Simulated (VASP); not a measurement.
A run of VASP 6.6.1 is set up as follows.

Contents of INCAR:

```
ALGO     = Fast           # electronic algorithm
EDIFF    = 1E-5           # SCF threshold, eV
EDIFFG   = -0.03          # ionic threshold
ENCUT    = 520            # plane-wave cutoff, eV
GGA      = PE             # functional
IBRION   = 2              # ionic algorithm
ISIF     = 3              # what is computed and relaxed
ISMEAR   = 0              # smearing method
ISYM     = 0            
KPAR     = 2            
LASPH    = T              # aspherical terms in the spheres
LCHARG   = F              # write CHGCAR
LREAL    = Auto         
LWAVE    = F              # write WAVECAR
NELM     = 80             # most SCF steps
NSW      = 110            # ionic steps
PREC     = Normal         # precision mode
SIGMA    = 0.05           # smearing width, eV
```

KPOINTS

```
k-points
0
Gamma
  4 4 4
```

Contents of POSCAR:

```
HfTaN3
1.0
    2.6438375500      1.5690338300      4.8594207000
   -2.7502254600      1.5478966100      4.9251445600
   -0.0714993200     -3.1853650200      4.9141796200
Hf Ta N
2 2 6
Direct
    0.3569642100      0.3317414100      0.4052751300
    0.5980572000      0.6861938200      0.6157130600
    0.1586336600      0.1354370900      0.1472180800
    0.8537098300      0.8717053300      0.8448389600
    0.4140283600      0.0841088900      0.7352921400
    0.0490073300      0.7733070200      0.4355047400
    0.7830608800      0.4481858700      0.0044668500
    0.5656551600      0.9488873100      0.2208805100
    0.9913596300      0.2016273200      0.5635250600
    0.2158900700      0.5620736000      0.9363252200
```

Potentials or basis: VASP PAW PBE potentials, release 64 (Hf_pv, Ta_pv, N).

The run is started by

```bash
$ cat potpaw_PBE.64/Hf_pv/POTCAR potpaw_PBE.64/Ta_pv/POTCAR potpaw_PBE.64/N/POTCAR > POTCAR
$ mpirun -np 2 vasp_std > vasp.out
```

Task: Estimate the relaxed volume.

Result: 12.19 Å³/atom.

Task: Estimate the relaxed cell.

Result: a = 5.767 Å, b = 5.766 Å, c = 5.768 Å, α = 55.66°, β = 55.62°, γ = 55.68°.

Forces in eV/Å, atoms in the order of the input:
```
Hf   0.021  0.016  0.009
Hf  -0.007 -0.002 -0.013
Ta  -0.014  0.026  0.004
Ta   0.017 -0.022  0.007
N    0.001 -0.006  0.008
N   -0.015 -0.003 -0.017
N    0.013 -0.006  0.011
N    0.013  0.014 -0.007
N   -0.008 -0.008  0.004
N   -0.020 -0.008 -0.007
```

Timing: the PBE cell relaxation behind this (10 atoms in its input) needed 19 min of wall time on 2 MPI ranks of Intel Xeon Platinum 8488C (Sapphire Rapids). The host was shared with other jobs.
